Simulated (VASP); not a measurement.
# TiNb3 (Pm-3m) in VASP: a series of runs

Runs on TiNb3. Level: PBEsol. Tasks: single point, relaxation of volume and atoms at fixed shape.

All numbers are computed with VASP 6.6.1; they aren't measurements. Logs are shortened: lines on timing, memory, paths and dates and some standing lists are left out, and cuts for length are marked.

## (1) The cell of the first run

Symmetry: Pm-3m, No. 221, cubic system. Conventional cell: a = 4.143 Å, b = 4.143 Å, c = 4.143 Å, α = 90.00°, β = 90.00°, γ = 90.00°. Within 3.9 Å of Ti (site symmetry m-3m) lie 12 Nb at 2.93 Å. Nb (site symmetry 4/mmm) has 4 Ti at 2.93 Å and 8 Nb at 2.93 Å within 3.9 Å.

## (2) Single point, PBEsol

INCAR reads:

```
PREC     = Accurate       # precision mode
ENCUT    = 520            # plane-wave cutoff, eV
EDIFF    = 1E-6           # SCF threshold, eV
ISMEAR   = -1             # smearing method
SIGMA    = 0.1            # smearing width, eV
LREAL    = False          # projectors in reciprocal space
LASPH    = True           # aspherical terms in the spheres
NELM     = 60             # most SCF steps
ALGO     = Normal         # electronic algorithm
ISIF     = 2              # what is computed and relaxed
LWAVE    = False          # write WAVECAR
LCHARG   = False          # write CHGCAR
GGA      = PS             # functional
NBANDS   = 34             # bands
```

KPOINTS reads:

```
Automatic mesh
0
Gamma
  5 5 5
```

POSCAR reads:

```
TiNb3
1.0
    4.1429239085      0.0000000000      0.0000000000
    0.0000000000      4.1429239085      0.0000000000
    0.0000000000      0.0000000000      4.1429239085
Ti Nb
1 3
Direct
    0.0000000000      0.0000000000      0.0000000000
    0.0000000000      0.5000000000      0.5000000000
    0.5000000000      0.0000000000      0.5000000000
    0.5000000000      0.5000000000      0.0000000000
```

Potentials or basis: VASP PAW PBE potentials, release 64 (Ti_sv, Nb_sv).

Command:

```bash
$ cat potpaw_PBE.64/Ti_sv/POTCAR potpaw_PBE.64/Nb_sv/POTCAR > POTCAR
$ mpirun -np 1 vasp_std > vasp.out
```

OUTCAR:

```text
PREC = Accurate
   ENCUT = 520
   EDIFF = 1E-6
   ISMEAR = -1
   LREAL = False
   LASPH = True
   NELM = 60
   ISIF = 2
   GGA = PS

 ion  position               nearest neighbor table
   1  0.000  0.000  0.000-   2 2.93   3 2.93   4 2.93   2 2.93   3 2.93   2 2.93   4 2.93   2 2.93
                             3 2.93   4 2.93   3 2.93   4 2.93
   2  0.000  0.500  0.500-   1 2.93   3 2.93   4 2.93   1 2.93   4 2.93   1 2.93   3 2.93   1 2.93
                             3 2.93   4 2.93   4 2.93   3 2.93
   3  0.500  0.000  0.500-   1 2.93   2 2.93   4 2.93   1 2.93   4 2.93   2 2.93   4 2.93   4 2.93
                             1 2.93   2 2.93   1 2.93   2 2.93
   4  0.500  0.500  0.000-   1 2.93   2 2.93   3 2.93   2 2.93   3 2.93   1 2.93   3 2.93   3 2.93
                             1 2.93   2 2.93   2 2.93   1 2.93

  LATTYP: Found a simple cubic cell.
 ALAT       =     4.1429239085

  Lattice vectors:

 A1 = (   4.1429239085,   0.0000000000,   0.0000000000)
 A2 = (   0.0000000000,   4.1429239085,   0.0000000000)
 A3 = (   0.0000000000,   0.0000000000,   4.1429239085)

Analysis of symmetry for initial positions (statically):
=====================================================================
 Subroutine PRICEL returns:
 Original cell was already a primitive cell.

 Routine SETGRP: Setting up the symmetry group for a
 simple cubic supercell.

 Subroutine GETGRP returns: Found 48 space group operations
 (whereof 48 operations were pure point group operations)
 out of a pool of 48 trial point group operations.

The static configuration has the point symmetry O_h .

Analysis of symmetry for dynamics (positions and initial velocities):
=====================================================================
 Subroutine PRICEL returns:
 Original cell was already a primitive cell.

 Routine SETGRP: Setting up the symmetry group for a
 simple cubic supercell.

 Subroutine GETGRP returns: Found 48 space group operations
 (whereof 48 operations were pure point group operations)
 out of a pool of 48 trial point group operations.

The dynamic configuration has the point symmetry O_h .

 Subroutine INISYM returns: Found 48 space group operations
 (whereof 48 operations are pure point group operations),
 and found     1 'primitive' translations

----------------------------------------------------------------------------------------

                                     Primitive cell

  volume of cell :      71.1084

  direct lattice vectors                    reciprocal lattice vectors
     4.142923909  0.000000000  0.000000000     0.241375420  0.000000000  0.000000000
     0.000000000  4.142923909  0.000000000     0.000000000  0.241375420  0.000000000
     0.000000000  0.000000000  4.142923909     0.000000000  0.000000000  0.241375420

  length of vectors
     4.142923909  4.142923909  4.142923909     0.241375420  0.241375420  0.241375420

  position of ions in fractional coordinates (direct lattice)
     0.000000000  0.000000000  0.000000000
     0.000000000  0.500000000  0.500000000
     0.500000000  0.000000000  0.500000000
     0.500000000  0.500000000  0.000000000

  ion indices of the primitive-cell ions
   primitive index   ion index
                 1           1
                 2           2
                 3           3
                 4           4

----------------------------------------------------------------------------------------

 KPOINTS: Automatic mesh

Automatic generation of k-mesh.
 Grid dimensions read from file:
 generate k-points for:    5    5    5

 Generating k-lattice:

  Cartesian coordinates                     Fractional coordinates (reciprocal lattice)
     0.048275084  0.000000000  0.000000000     0.200000000  0.000000000  0.000000000
     0.000000000  0.048275084  0.000000000     0.000000000  0.200000000  0.000000000
     0.000000000  0.000000000  0.048275084     0.000000000  0.000000000  0.200000000

  Length of vectors
     0.048275084  0.048275084  0.048275084

  Shift w.r.t. Gamma in fractional coordinates (k-lattice)
     0.000000000  0.000000000  0.000000000

 Subroutine IBZKPT returns following result:
 ===========================================

 Found     10 irreducible k-points:

 Following reciprocal coordinates:
            Coordinates               Weight
  0.000000  0.000000  0.000000      1.000000
  0.200000  0.000000  0.000000      6.000000
  0.400000  0.000000  0.000000      6.000000
  0.200000  0.200000  0.000000     12.000000
  0.400000  0.200000  0.000000     24.000000
  0.400000  0.400000  0.000000     12.000000
  0.200000  0.200000  0.200000      8.000000
  0.400000  0.200000  0.200000     24.000000
  0.400000  0.400000  0.200000     24.000000
  0.400000  0.400000  0.400000      8.000000
   k-points           NKPTS =     10   k-points in BZ     NKDIM =     10   number of bands    NBANDS=     34
   number of dos      NEDOS =    301   number of ions     NIONS =      4
   total plane-waves  NPLWV =  32768
   dimension x,y,z NGX =    32 NGY =   32 NGZ =   32
   dimension x,y,z NGXF=    64 NGYF=   64 NGZF=   64
   ions per type =               1   3
   NGX,Y,Z   is equivalent  to a cutoff of  12.84, 12.84, 12.84 a.u.
   NGXF,Y,Z  is equivalent  to a cutoff of  25.68, 25.68, 25.68 a.u.
 SYSTEM =  unknown system
   PREC   = accura    normal or accurate (medium, high low for compatibility)
   ISTART =      0    job   : 0-new  1-cont  2-samecut
   ICHARG =      2    charge: 1-file 2-atom 10-const
   ISPIN  =      1    spin polarized calculation?
   LNONCOLLINEAR =      F non collinear calculations
   LSORBIT =      F    spin-orbit coupling
   LASPH  =      T    aspherical Exc in radial PAW
   ENCUT  =  520.0 eV  38.22 Ry    6.18 a.u.   7.70  7.70  7.70*2*pi/ulx,y,z
   NELM   =     60;   NELMIN=  2; NELMDL= -5     # of ELM steps
   EDIFF  = 0.1E-05   stopping-criterion for ELM
   LREAL  =      F    real-space projection
   EDIFFG = 0.1E-04   stopping-criterion for IOM
   NSW    =      0    number of steps for IOM
   IBRION =     -1    ionic relax: 0-MD 1-quasi-New 2-CG
   NFREE  =      0    steps in history (QN), initial steepest desc. (CG)
   ISIF   =      2    stress and relaxation
   ISYM   =      2    0-nonsym 1-usesym 2-fastsym
   POTIM  = 0.5000    time-step for ionic-motion
   TEBEG  =    0.0;   TEEND  =   0.0 temperature during run
   PSTRESS=    0.0 pullay stress
   NELECT =      51.0000    total number of electrons
   NUPDOWN=      -1.0000    fix difference up-down
   EMIN   =  10.00;   EMAX   =-10.00  energy-range for DOS
   EFERMI =   0.00;   METHOD = LEGACY
   ISMEAR =    -1;   SIGMA  =   0.10  broadening in eV -4-tet -1-fermi 0-gaus
   EFERMI_NEDOS =   21; number of points for ismear=-14 and -15
   IALGO  =     38    algorithm
   IMIX   =      4    mixing-type and parameters
     AMIX     =   0.40;   BMIX     =  1.00
     AMIX_MAG =   1.60;   BMIX_MAG =  1.00
  volume/ion in A,a.u.               =      17.78       119.97
  Fermi-wavevector in a.u.,A,eV,Ry     =   1.465406  2.769216 29.217347  2.147414
  Thomas-Fermi vector in A             =   2.581267
   LORBIT       =      0    0 simple, 1 ext, 2 COOP (PROOUT), +10 PAW based schemes
   GGA     = PS    functional components
   LHFCALC =     F    Hartree Fock is set to
   AEXX    =    0.0000 exact exchange contribution
   IVDW    =     0    specifies the selected vdW correction
   LEPSILON=     F    determine dielectric tensor
   LRPA    =     F    only Hartree local field effects (RPA)
 non-spin polarized calculation
  energy-cutoff  :      520.00
  volume of cell :       71.11
 maximum number of plane-waves:      1935
 NGX is ok and might be reduce to    32
   NGX = 15   NGY = 15   NGZ = 15

 number of electron      51.0000000 magnetization

 Free energy of the ion-electron system (eV)
  ---------------------------------------------------
  ext. energy  EPLUGINS =         0.00000000
  ---------------------------------------------------
  free energy    TOTEN  =       -40.34243545 eV

  energy without entropy =      -40.16229885  energy(sigma->0) =      -40.25236715

 E-fermi :  10.6351     XC(G=0): -12.4178

 val. band max:       10.5641854991   @ k =   0.4000   0.0000   0.0000
 cond. band min:      10.6482604143   @ k =   0.4000   0.4000   0.0000
 fundamental gap:      0.0840749152
 Fermi energy:        10.6351164449

 k-point     1 :       0.0000    0.0000    0.0000
  band No.  band energies     occupation
      1     -45.8730      2.00000
      2     -43.8817      2.00000
      3     -43.6448      2.00000
      4     -43.6448      2.00000
      5     -22.2692      2.00000
      6     -22.2692      2.00000
[... 26 lines left out ...]
     33      15.0858      0.00000
     34      15.1039      0.00000

 k-point     2 :       0.2000    0.0000    0.0000
  band No.  band energies     occupation
      1     -45.8720      2.00000
      2     -43.8629      2.00000
      3     -43.6652      2.00000
      4     -43.6446      2.00000
      5     -22.2614      2.00000
      6     -22.2614      2.00000
[... 26 lines left out ...]
     33      14.5798      0.00000
     34      14.8242      0.00000

 k-point     3 :       0.4000    0.0000    0.0000
  band No.  band energies     occupation
      1     -45.8703      2.00000
      2     -43.8190      2.00000
      3     -43.7116      2.00000
      4     -43.6441      2.00000
      5     -22.2487      2.00000
      6     -22.2487      2.00000
[... 26 lines left out ...]
     33      13.3293      0.00000
     34      13.3315      0.00000

 k-point     4 :       0.2000    0.2000    0.0000
  band No.  band energies     occupation
      1     -45.8711      2.00000
      2     -43.8452      2.00000
      3     -43.6727      2.00000
      4     -43.6555      2.00000
      5     -22.2658      2.00000
      6     -22.2542      2.00000
[... 26 lines left out ...]
     33      14.2626      0.00000
     34      14.3829      0.00000

 k-point     5 :       0.4000    0.2000    0.0000
  band No.  band energies     occupation
      1     -45.8697      2.00000
      2     -43.8033      2.00000
      3     -43.7122      2.00000
      4     -43.6593      2.00000
      5     -22.2570      2.00000
      6     -22.2434      2.00000
[... 26 lines left out ...]
     33      13.2216      0.00000
     34      13.3201      0.00000

 k-point     6 :       0.4000    0.4000    0.0000
  band No.  band energies     occupation
      1     -45.8687      2.00000
      2     -43.7645      2.00000
      3     -43.7174      2.00000
      4     -43.6931      2.00000
      5     -22.2637      2.00000
      6     -22.2561      2.00000
[... 26 lines left out ...]
     33      12.5520      0.00000
     34      13.2210      0.00000

 k-point     7 :       0.2000    0.2000    0.2000
  band No.  band energies     occupation
      1     -45.8704      2.00000
      2     -43.8291      2.00000
      3     -43.6724      2.00000
      4     -43.6724      2.00000
      5     -22.2654      2.00000
      6     -22.2654      2.00000
[... 26 lines left out ...]
     33      13.3639      0.00000
     34      13.3864      0.00000

 k-point     8 :       0.4000    0.2000    0.2000
  band No.  band energies     occupation
      1     -45.8692      2.00000
      2     -43.7902      2.00000
      3     -43.7124      2.00000
      4     -43.6719      2.00000
      5     -22.2647      2.00000
      6     -22.2608      2.00000
[... 26 lines left out ...]
     33      13.2779      0.00000
     34      14.1437      0.00000

 k-point     9 :       0.4000    0.4000    0.2000
  band No.  band energies     occupation
      1     -45.8684      2.00000
      2     -43.7574      2.00000
      3     -43.7170      2.00000
      4     -43.6995      2.00000
      5     -22.2746      2.00000
      6     -22.2722      2.00000
[... 26 lines left out ...]
     33      13.5311      0.00000
     34      14.2733      0.00000

 k-point    10 :       0.4000    0.4000    0.4000
  band No.  band energies     occupation
      1     -45.8680      2.00000
      2     -43.7396      2.00000
      3     -43.7163      2.00000
      4     -43.7163      2.00000
      5     -22.2925      2.00000
      6     -22.2925      2.00000
[... 26 lines left out ...]
     33      14.6186      0.00000
     34      14.6335      0.00000

------------------------ aborting loop because EDIFF is reached ----------------------------------------

  FORCE on cell =-STRESS in cart. coord.  units (eV):
  Direction    XX          YY          ZZ          XY          YZ          ZX
  --------------------------------------------------------------------------------------
  -------------------------------------------------------------------------------------
  Total       -0.1350654     -0.1350654     -0.1350654      0.0000000      0.0000000     -0.0000000
  in kB       -3.0432225     -3.0432225     -3.0432225      0.0000000      0.0000000     -0.0000000
  external PRESSURE =      -3.0432225 kB  Pullay stress =       0.0000000 kB

 VOLUME and BASIS-vectors are now :
 -----------------------------------------------------------------------------
  energy-cutoff  :      520.00
  volume of cell :       71.11
      direct lattice vectors                 reciprocal lattice vectors
     4.142923909  0.000000000  0.000000000     0.241375420  0.000000000  0.000000000
     0.000000000  4.142923909  0.000000000     0.000000000  0.241375420  0.000000000
     0.000000000  0.000000000  4.142923909     0.000000000  0.000000000  0.241375420

 POSITION                                       TOTAL-FORCE (eV/Angst)
 -----------------------------------------------------------------------------------
      0.00000      0.00000      0.00000         0.000000      0.000000      0.000000
      0.00000      2.07146      2.07146         0.000000      0.000000      0.000000
      2.07146      0.00000      2.07146         0.000000      0.000000      0.000000
      2.07146      2.07146      0.00000         0.000000      0.000000      0.000000
 -----------------------------------------------------------------------------------
    total drift:                                0.000000     -0.000000     -0.000000

  FREE ENERGIE OF THE ION-ELECTRON SYSTEM (eV)
  ---------------------------------------------------
  free  energy   TOTEN  =       -40.3424354496 eV

  energy  without entropy=      -40.1622988464  energy(sigma->0) =      -40.25236715
```

Wall time 30 s (1 thread of Intel Xeon 6975P-C (Granite Rapids), shared host); peak memory 0.17 GiB.

Results:

```yaml
Free_energy: -40.3424 eV
Pressure: -0.3 GPa
Band_gap_on_the_k_mesh: zero (an odd number of electrons rules out a gap without spin polarisation)
```

Caveat: the PAW data sets were made with another functional, which shifts forces and pressure a little.

## (3) Relaxation of volume and atoms at fixed shape, PBEsol

This run uses another cell than the first one, of 18.19 Å³/atom.

INCAR reads:

```
PREC = Accurate ; ENCUT = 600
EDIFF = 1E-6 ; ISMEAR = -1
SIGMA = 0.1 ; LREAL = False
LASPH = True ; NELM = 80
ALGO = Normal ; ISIF = 8
LWAVE = False ; LCHARG = False
GGA = PS ; IBRION = 2
NSW = 50 ; EDIFFG = -0.03
```

KPOINTS reads:

```
regular mesh
0
Gamma
  5 5 5
```

POSCAR reads:

```
TiNb3
1.0
    4.1750000000      0.0000000000      0.0000000000
    0.0000000000      4.1750000000      0.0000000000
    0.0000000000      0.0000000000      4.1750000000
Ti Nb
1 3
Direct
    0.0000000000      0.0000000000      0.0000000000
    0.0000000000      0.5000000000      0.5000000000
    0.5000000000      0.0000000000      0.5000000000
    0.5000000000      0.5000000000      0.0000000000
```

Potentials or basis: VASP PAW PBE potentials, release 64 (Ti_sv, Nb_sv).

Command:

```bash
$ cat potpaw_PBE.64/Ti_sv/POTCAR potpaw_PBE.64/Nb_sv/POTCAR > POTCAR
$ mpirun -np 1 vasp_std > vasp.out
```

Run time: 2 min. Hardware: 1 thread of Intel Xeon 6975P-C (Granite Rapids), shared host; peak memory 0.22 GiB.

The run converged. Its results:

```yaml
Free_energy: -40.3435 eV
Relaxed_volume: 17.76 Å³/atom
Relaxed_cell: a = 4.141 Å, b = 4.141 Å, c = 4.141 Å, α = 90.00°, β = 90.00°, γ = 90.00°
Space_group_after_relaxing_to_0.1_Å: Pm-3m (No. 221)
Energy_gained_by_relaxing: 5.5 meV/atom
Ionic_steps: 3
Pressure_after_relaxing: -0.1 GPa
Band_gap_on_the_k_mesh: zero (an odd number of electrons rules out a gap without spin polarisation)
```

The path:
| step | energy change (eV) | largest force (eV/Å) | pressure (GPa) | volume (Å³) |
| --- | --- | --- | --- | --- |
| 1 | 0.0000 | 0.0000 | -3.89 | 72.77 |
| 2 | 0.0384 | 0.0000 | 7.16 | 68.21 |
| 3 | -0.0219 | 0.0000 | -0.06 | 71.02 |

Final structure:
```yaml
crystal:
  lattice:
    - [4.14125, 0.00000, 0.00000]
    - [0.00000, 4.14125, 0.00000]
    - [0.00000, 0.00000, 4.14125]
  atoms:
    - { symbol: Ti, position: [0.00000, 0.00000, 0.00000] }
    - { symbol: Nb, position: [0.00000, 0.50000, 0.50000] }
    - { symbol: Nb, position: [0.50000, 0.00000, 0.50000] }
    - { symbol: Nb, position: [0.50000, 0.50000, 0.00000] }
```

Levels at points of the mesh, in eV from the Fermi level:
| k point | band 22 | band 23 | band 24 | band 25 | band 26 | band 27 | band 28 | band 29 |
| --- | --- | --- | --- | --- | --- | --- | --- | --- |
| (0.00, 0.00, 0.00) | -3.10 | -3.10 | 0.34 | 0.34 | 0.34 | 2.66 | 2.66 | 3.58 |

Caveat: the PAW data sets were made with another functional, which shifts forces and pressure a little.
